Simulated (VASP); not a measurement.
A convergence study with VASP on TlCl (CsCl type): a few settings are varied, all else stays as given below, so the limit is that of these other settings. The cell's lengths are 1 % over those of the tabulated start and one atom is moved, so it is off equilibrium.

```
CELL_PARAMETERS angstrom
      3.87840     0.00000     0.00000
      0.00000     3.87840     0.00000
      0.00000     0.00000     3.87840
ATOMIC_POSITIONS crystal
  Tl 0.00000 0.00000 0.00000
  Cl 0.51562 0.50000 0.50000
```

These are PBE GGA, VASP's PBE PAW potentials (set 64) (plane waves; VASP) values and carry that method's errors. The last row used: 550 eV cut-off, 6×6×6 Γ-centred mesh, Gaussian smearing of 0.050 eV, potentials Tl_d Cl.

```
setting                      E (eV/atom)  pressure (GPa)  electronic steps
---------------------------  -----------  --------------  ----------------
ALGO = Normal, EDIFF = 1E-2      -3.0071            0.76                 8
ALGO = Normal, EDIFF = 1E-3      -3.0069            0.37                 9
ALGO = Normal, EDIFF = 1E-4      -3.0070            0.37                11
ALGO = Normal, EDIFF = 1E-5      -3.0070            0.37                11
ALGO = Normal, EDIFF = 1E-6      -3.0070            0.36                12
ALGO = Normal, EDIFF = 1E-7      -3.0070            0.35                15
ALGO = Normal, EDIFF = 1E-8      -3.0070            0.35                15
ALGO = Normal, EDIFF = 1E-9      -3.0070            0.35                17
ALGO = Fast, EDIFF = 1E-2        -3.0094            1.61                 8
ALGO = Fast, EDIFF = 1E-3        -3.0070            0.28                10
ALGO = Fast, EDIFF = 1E-4        -3.0070            0.23                11
ALGO = Fast, EDIFF = 1E-5        -3.0070            0.25                12
ALGO = Fast, EDIFF = 1E-6        -3.0070            0.35                15
ALGO = Fast, EDIFF = 1E-7        -3.0070            0.35                16
ALGO = Fast, EDIFF = 1E-8        -3.0070            0.35                18
ALGO = Fast, EDIFF = 1E-9        -3.0070            0.35                19
ALGO = All, EDIFF = 1E-2         -3.0069            0.29                10
ALGO = All, EDIFF = 1E-3         -3.0070            0.39                11
ALGO = All, EDIFF = 1E-4         -3.0070            0.34                12
ALGO = All, EDIFF = 1E-5         -3.0070            0.35                13
ALGO = All, EDIFF = 1E-6         -3.0070            0.35                15
ALGO = All, EDIFF = 1E-7         -3.0070            0.35                16
ALGO = All, EDIFF = 1E-8         -3.0070            0.35                18
ALGO = All, EDIFF = 1E-9         -3.0070            0.35                19
```

Left out are rungs that failed or repeat a setting and relaxations that didn't move; long series are thinned to 24 rows.

The compound is TlCl in the CsCl type structure. The cell was not relaxed at this level, it is distorted from the ideal structure.
